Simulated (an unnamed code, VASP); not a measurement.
# Cross-check of AlIn between VASP and the unnamed code, part 2 of 2

Aim: how closely do two programs agree when they are given the same cell, functional and k mesh? The cell is generated by rule, not measured, and may not be a known phase. The cell is taken from a series of runs on this material, whose earlier steps may have relaxed, scaled, displaced or heated it; both programs get it as it stands.

VASP 6.6.1 and the unnamed code.

So far: Starting point; VASP: zone-centre phonons, PBE.

The structure was built from a prototype and need not be the compound's stable phase.

**3. The unnamed code: zone-centre phonons, PBE**

Level of this step: the unnamed code beside VASP: Kohn-Sham DFT, plane waves, PBE (unnamed code).

The unnamed code runs on its default PAW (the set named soft_2) files.

The same cell, functional, mesh and smearing now go to the unnamed code, which takes its cutoff from its data sets.

input.yaml

```yaml
crystal:
  lattice:
    - [0.0, 2.899386079, 2.899386079]
    - [2.899386079, 0.0, 2.899386079]
    - [2.899386079, 2.899386079, 0.0]
  atoms:
    - { symbol: Al, position: [0.5, 0.5, 0.5] }
    - { symbol: In, position: [0.0, 0.0, 0.0] }
kpoints:
  mp_grid: { grid: [12, 12, 12] }
hamiltonian:
  xc: pbe
scf:
  occupations: { method: methfessel_paxton, width: 0.15 }
output:
  eigenvalues: true
phonons:
  method: dfpt
  qmesh: [4, 4, 4]
  temperatures: { t_max: 1000, t_step: 50 }
  qpath:
    path:
      - [[0.0, 0.0, 0.0], [0.5, 0.0, 0.5], [0.625, 0.25, 0.625]]
      - [[0.375, 0.375, 0.75], [0.0, 0.0, 0.0], [0.5, 0.5, 0.5], [0.5, 0.25, 0.75], [0.5, 0.0, 0.5]]
    npoints: 10
```

Launch:

```
dft run input.yaml --threads 4 --pin off --max-ram 8192MiB --backend cpu --events-out ev --progress --plain --runs-dir out
```

Numbers of over 12 decimals in the logs are rounded to 6 here.

What it wrote:

```text
Engine: dft, aarch64-unknown-linux-gnu
Pseudopotentials: kind: paw
Pseudopotential: Al, paw, valence charge 3, recommended cutoff 420 eV (normal), Al.paw
Pseudopotential: In, paw, valence charge 13, recommended cutoff 420 eV (normal), In.paw
Functional definition: PBE
  parameter kappa = 0.804
  parameter beta = 0.066725
  exchange = pbe_x(kappa = kappa, mu = beta*pi^2/3)
  correlation = pbe_c(beta = beta)
Crystal: 2 atoms, lattice volume = 48.747 Å³
Basis set: ecut = 420 eV, 941 PW (Γ), exchange–correlation on 60×60×60 points (8 copies of the dense FFT grid, shifted against one another)
Bands: 12, of which v1, the nominal top of the filled ones, is band 8 counted from 1 (7 counted from 0)
Symmetry: 48 space group operations
k-points: 72 of 1728
Non-local potential: Al, projectors of the file, l = 0: 2, l = 1: 2, l = 2: 1
Non-local potential: In, projectors of the file, l = 0: 2, l = 1: 2, l = 2: 2, l = 3: 2
PAW form: soft (Blöchl's): semilocal exchange-correlation on the pseudo side does not see the compensation charge
PAW one-centre angular grid: Al, 110 points (default); XC on 64 Gauss nodes
PAW one-centre angular grid: In, 590 points (default); XC on 64 Gauss nodes
Initial density: superposition of atomic densities (neutral atoms: chi_scale 0, normalization atom), corrected by the library's trained network
Initial wavefunctions: pseudopotential atomic-orbital guess
Functional: x = pbe(κ = 0.804, μ = 0.219515), c = pbe(β = 0.066725)
SCF iter   1: F=—  HF=-6134.769777 eV  |F-HF|=—  |Δ(HF+E_count)|=         —  Δρ=1.41e-3  dr2=1.02e-3  ethr=1.77e-3  ⟨swp⟩=5.4  Hψ=5367  notcnv=0
preconditioner: auto → Kerker (q_TF=auto, 2.266 Å⁻¹)  [metal: Δε(μ)=0.074 eV  Ē_g=14.318 eV  σ=0.150 eV  W_gap=0.39  n_scr=14 (ndim 8)  ℏωp=21.3 eV  f_vac=0.000  D(μ)=0.58/eV (n_scr^D=0)]
SCF iter   2: F=—  HF=-6134.769031 eV  |F-HF|=—  |Δ(HF+E_count)|=   7.45e-4  S|Δr|=    0.00e0  Δρ=8.69e-4  dr2=5.80e-4  ethr=6.35e-6  ⟨swp⟩=2.1  Hψ=1812  notcnv=0
SCF iter   3: F=—  HF=-6134.769031 eV  |F-HF|=—  |Δ(HF+E_count)|=   2.50e-7  S|Δr|=    0.00e0  Δρ=4.98e-4  dr2=1.37e-4  ethr=3.63e-6  ⟨swp⟩=2.0  Hψ=1404  notcnv=0
SCF iter   4: F=—  HF=-6134.769040 eV  |F-HF|=—  |Δ(HF+E_count)|=   9.16e-6  S|Δr|=    0.00e0  Δρ=2.44e-4  dr2=1.96e-5  ethr=8.53e-7  ⟨swp⟩=1.0  Hψ=840  notcnv=0
SCF iter   5: F=—  HF=-6134.769035 eV  |F-HF|=—  |Δ(HF+E_count)|=   5.68e-6  S|Δr|=    0.00e0  Δρ=4.43e-5  dr2=7.31e-7  ethr=1.23e-7  ⟨swp⟩=2.0  Hψ=1209  notcnv=0
SCF iter   6: F=—  HF=-6134.769031 eV  |F-HF|=—  |Δ(HF+E_count)|=   3.58e-6  S|Δr|=    0.00e0  Δρ=3.22e-6  dr2=4.58e-9  ethr=4.57e-9  ⟨swp⟩=2.0  Hψ=1396  notcnv=0
SCF iter   7: F=—  HF=-6134.769031 eV  |F-HF|=—  |Δ(HF+E_count)|=   3.91e-9  S|Δr|=    0.00e0  Δρ=1.73e-6  dr2=1.19e-9  ethr=2.86e-11  ⟨swp⟩=2.3  Hψ=1337  notcnv=0
SCF iter   8: F=—  HF=-6134.769031 eV  |F-HF|=—  |Δ(HF+E_count)|=  1.33e-10  S|Δr|=    0.00e0  Δρ=1.77e-7  dr2=1.61e-11  ethr=7.45e-12  ⟨swp⟩=2.2  Hψ=1378  notcnv=0
SCF iter   9: F=-6134.769031 eV  HF=-6134.769031 eV  |F-HF|=1.82e-12  |Δ(HF+E_count)|=  1.82e-12  S|Δr|=    0.00e0  Δρ=1.51e-8  dr2=6.83e-14  ethr=1.00e-12  ⟨swp⟩=6.2  Hψ=3502  notcnv=0
SCF 1 converged in 9 iterations: F = -6134.769031 eV  dr2 = 6.83e-14
  greatest PAW one-centre occupation: 0.980 electrons in one spin orbital (limit 2), on the In atom at site 1 (counted from 0), in its partial waves of l = 2
Initial density: read from a saved state, or passed on in memory by an earlier SCF of this step, an earlier step, the calling program or the single point that the run made first
iter 1 solved again at ethr=4.94e-7 eV; its pass at ethr=3.10e-3 eV (dr2=7.91e-5 eV) is discarded
SCF iter   1: F=—  HF=-6134.769030 eV  |F-HF|=—  |Δ(HF+E_count)|=         —  Δρ=8.85e-7  dr2=1.77e-10  ethr=4.94e-7  ⟨swp⟩=2.3  Hψ=7445  notcnv=0
eigensolver tolerance schedule: the retry pair's looser diagonalisation over-reported the residual by 445824.67 of it (diagonalisation noise at an unbounded share of the residual, at the tolerance the schedule requests for it); recorded, not acted on — ethr = c·dr2/N_el stays at c = 1.0e-1
preconditioner: auto → Kerker (q_TF=auto, 2.266 Å⁻¹)  [metal: Δε(μ)=0.070 eV  Ē_g=14.329 eV  σ=0.150 eV  W_gap=0.36  n_scr=14 (ndim 8)  ℏωp=21.3 eV  f_vac=0.000  D(μ)=0.58/eV (n_scr^D=0)]
SCF iter   2: F=—  HF=-6134.769031 eV  |F-HF|=—  |Δ(HF+E_count)|=   8.20e-7  S|Δr|=    0.00e0  Δρ=5.99e-7  dr2=8.77e-11  ethr=1.11e-12  ⟨swp⟩=3.8  Hψ=2113  notcnv=0
SCF iter   3: F=—  HF=-6134.769031 eV  |F-HF|=—  |Δ(HF+E_count)|=  3.91e-11  S|Δr|=    0.00e0  Δρ=3.51e-7  dr2=2.87e-11  ethr=1.00e-12  ⟨swp⟩=1.4  Hψ=994  notcnv=0
SCF iter   4: F=-6134.769031 eV  HF=-6134.769031 eV  |F-HF|=5.46e-12  |Δ(HF+E_count)|=  1.82e-11  S|Δr|=    0.00e0  Δρ=1.58e-7  dr2=5.54e-12  ethr=1.00e-12  ⟨swp⟩=1.6  Hψ=2664  notcnv=0
SCF 2 converged in 4 iterations: F = -6134.769031 eV  dr2 = 5.54e-12
phonons: the bands overlap, so this run is a metal and interpolates without the dipole-dipole term. If the crystal is really an insulator or semiconductor, its LO-TO splitting is missing
NSCF: frozen V_eff on 72 k-points
NSCF: frozen V_eff on 163 k-points
DFPT response loops at q = (0, 0, 0) (fractional): preconditioner auto → Kerker (q_TF=auto, 2.266 Å⁻¹) (partly filled bands, converged f_vac=0.000); β = 1.00, the filter's whole step (`scf.mixing.beta` (0.50) is not read by the response loops under this deck's `scf.mixing.preconditioner`; to damp them name `kerker` or `kerker_dos`, under which they read `scf.mixing.beta`, and type it under 1.00, their step now; both keys bind the ground state too); Broyden in place of MSR1
NSCF: frozen V_eff on 1872 k-points
DFPT response loops at q = (0, 0, 0.25) (fractional): mixed as the last ones told, above
NSCF: frozen V_eff on 952 k-points
DFPT response loops at q = (0, 0, -0.5) (fractional): mixed as the last ones told, above
NSCF: frozen V_eff on 1020 k-points
DFPT response loops at q = (0, 0.25, 0.25) (fractional): mixed as the last ones told, above
NSCF: frozen V_eff on 3456 k-points
DFPT response loops at q = (0, 0.25, -0.5) (fractional): mixed as the last ones told, above
NSCF: frozen V_eff on 1872 k-points
DFPT response loops at q = (0, 0.25, -0.25) (fractional): mixed as the last ones told, above
NSCF: frozen V_eff on 560 k-points
DFPT response loops at q = (0, -0.5, -0.5) (fractional): mixed as the last ones told, above
NSCF: frozen V_eff on 1020 k-points
DFPT response loops at q = (0.25, -0.5, -0.25) (fractional): mixed as the last ones told, above
SCF converged after 9 iterations
Stability not checked: this state was not tested for a lower state beside it, because cold or Methfessel-Paxton smearing, or corrected tetrahedra, fill the levels in a way that the test cannot read (fill_not_monotonic; see scf.lower_state_search)
Free energy (F): -6134.769031 eV
Harris-Foulkes:  -6134.769031 eV  (|F-HF|=1.82e-12)
Internal energy: -6134.770479 eV  (E = F + TS)
E sigma→0 (E₀):  -6134.769393 eV
Entropy (-TS):   0.001448 eV (0.724 meV/atom)
Fermi energy:    7.545002 eV
Step filling:    the computed levels leave a gap of 0.0238 eV = 0.2 smearing widths at the electron count; against every level under it full and every level over it empty, smearing changes F+E_penalty+E_count by +0.549 meV and its σ→0 estimate by +0.187 meV
--- Per-component energies (eV) ---
  E_band       = -44.949812
  E_kinetic    = 262.035078
  E_local      = -1307.999671  (includes V_loc(G=0)·N_el)
  E_nonlocal   = 376.762927
  E_hartree    = 527.519174
  E_xc         = -254.210090
  E_vxc        = -127.035474  (∫ρ·V_xc dr)
  E_paw        = -4620.055985  (= ΣΔE_a)
  E_vpaw       = -303.751045  (= ΣTr[D̂ρ^β])
  E_aug_tail   = 0.000024  (compensation charges beyond the density's cutoff)
  E_ewald      = -1118.821936
  E_smearing   = 0.001448  (= −TS)
  E_closure    = 0.000000  (closes the sum)
  Σ components = -6134.769031   (vs F -6134.769031, Δ=0.00e0)
--- Band table (eV; the first three rows and the last of 72) ---
  k-point 0: bands = [... 4 lower, -6.8074, -1.6957, 9.8785, 9.8785, 9.8785, 12.0729, 13.9959, 13.9959]
  k-point 1: bands = [... 4 lower, -6.8046, -1.6010, 8.9773, 9.8507, 9.8507, 12.5257, 13.9365, 14.1525]
  k-point 2: bands = [... 4 lower, -6.7960, -1.3167, 7.4180, 9.7994, 9.7994, 12.5191, 13.5723, 13.5723]
  k-point 71: bands = [... 4 lower, -6.7304, 3.0124, 3.7167, 4.9642, 4.9642, 12.2722, 12.4556, 14.5716]
--- Phonons (Γ-DFPT): 2 representative perturbations + reference (Σ response iterations 6) ---
  ASR residual: 7.505e-5 → 0.000e0 eV/Å²; symmetrization residual: 8.852e-7 eV/Å²
  ASR residual per site (eV/Å²): 3.97e-6 7.51e-5
  Γ frequencies (cm⁻¹): 0.00 0.00 0.00 200.42 200.42 200.42
--- Phonons (arbitrary-q DFPT): 8 irreducible q on the 4×4×4 mesh ---
  q = [0.0000, 0.0000, 0.0000] (star 1, of the zone-centre solve; hermiticity 5.49e-7, symmetrization 1.12e-11): -0.00 -0.00 -0.00 200.42 200.42 200.42
  q = [0.0000, 0.0000, 0.2500] (star 8, 2 solved perturbations on 936 of 1728 k-point pairs; hermiticity 2.52e-6, symmetrization 1.21e-12): 52.72 52.72 56.35 177.57 177.57 181.19
  q = [0.0000, 0.0000, -0.5000] (star 4, 2 solved perturbations on 476 of 1728 k-point pairs; hermiticity 2.24e-13, symmetrization 6.58e-12): 81.81 81.81 91.10 144.76 144.76 147.03
  q = [0.0000, 0.2500, 0.2500] (star 6, 4 solved perturbations in 1608 linear systems a pass and spin channel, the states on 510 of 1728 k-point pairs; hermiticity 1.96e-6, symmetrization 5.47e-13): -25.08 -25.08 77.28 151.74 198.65 198.65
  q = [0.0000, 0.2500, -0.5000] (star 24, 4 solved perturbations in 5328 linear systems a pass and spin channel, the states on 1728 of 1728 k-point pairs; hermiticity 3.39e-6, symmetrization 4.17e-13): -30.16 34.06 46.39 184.28 185.18 188.44
  q = [0.0000, 0.2500, -0.2500] (star 12, 4 solved perturbations in 2892 linear systems a pass and spin channel, the states on 936 of 1728 k-point pairs; hermiticity 2.95e-6, symmetrization 3.99e-12): -42.44 79.08 80.59 148.12 152.68 208.36
  q = [0.0000, -0.5000, -0.5000] (star 3, 4 solved perturbations in 886 linear systems a pass and spin channel, the states on 280 of 1728 k-point pairs; hermiticity 5.83e-6, symmetrization 8.82e-13): -47.23 -35.21 -35.21 203.89 203.89 217.91
  q = [0.2500, -0.5000, -0.2500] (star 6, 4 solved perturbations in 1544 linear systems a pass and spin channel, the states on 510 of 1728 k-point pairs; hermiticity 3.79e-6, symmetrization 9.91e-13): -49.46 -49.46 78.74 142.35 211.48 211.48
  sum rule: each row above includes the acoustic sum rule's correction from the zone centre's row sums; it moved no ω² by more than (0.42 cm⁻¹)²
  mesh force constants: q→R imaginary residual 9.36e-18; ASR residual 7.505e-5 → 0.000e0 eV/Å²; symmetrization residual 3.109e-15 eV/Å²
  interpolated dispersion: 62 rows × 6 modes
  density of states and harmonic sums: on the 20×20×20 q-mesh, interpolated from the force constants of a 4×4×4 supercell (no non-analytic term)
  largest difference from the sums on the solved wave vectors: F 2.19e-2 eV, S 2.33e-5 and C_V 2.12e-6 eV/K
  zero-point energy: 0.040278 eV/cell   skipped modes (ω ≤ 0): 290, of them read as no rigid motion or as one in doubt: 287 (1.109e0 modes/cell left out, lowest -52.26 cm⁻¹)   left out of the sums: 1.85e-1 of the cell's modes: C_V's classical limit lies that fraction below 3 k_B per atom; for a crystal, a wire or a layer, F and S can be off by more, and a phonons.interpolated_qmesh denser along its periods is the remedy for the sampling
```

Run time: 2.9 min. Hardware: 4 threads of Arm Neoverse V2, shared host; peak memory 2.5 GiB.

The column dr2 measures how far the density is from self-consistency, as an energy; F and HF (Harris–Foulkes) agree once it is small.

**4. Differences**

Known differences besides the potentials themselves: VASP's run holds the zone centre alone; the cutoff is 420 eV in the unnamed code and 500 eV in VASP. Total energies have different zeros and are not compared.

Both answers:

```csv
quantity,unnamed code,VASP,difference
optical mode 1 to 3 (cm⁻¹),200.4,200.3,+0.06 %
```

Modes are paired by rising frequency, not by their patterns, so a pair may set unlike modes beside each other; they are those without the splitting of longitudinal modes.

**5. Results**

```json
{"r.m.s. difference of the optical zone-centre modes, each program's sorted by frequency (zone-centre phonons, PBE)": "0.12 cm⁻¹"}
```

The r.m.s. difference of the optical zone-centre modes, each program's sorted by frequency is 0.12 cm⁻¹ (zone-centre phonons, PBE). How closely two codes agree says nothing of how well the functional describes the real material.

[Lines on the potential files, build, host, timing and source positions are cut from VASP's logs without a mark.]

[Logs are printed without paths, hosts, clocks, repeated set-up lines and the standing remarks that a program may print on its own settings, such as how far it seeks lower states.]

[Hosts, paths, dates, database ids (printed as entryN), source tags and the programs' standing remarks are cut or masked in the printed files.]

[VASP runs that did not converge can be left out without a line of their own.]
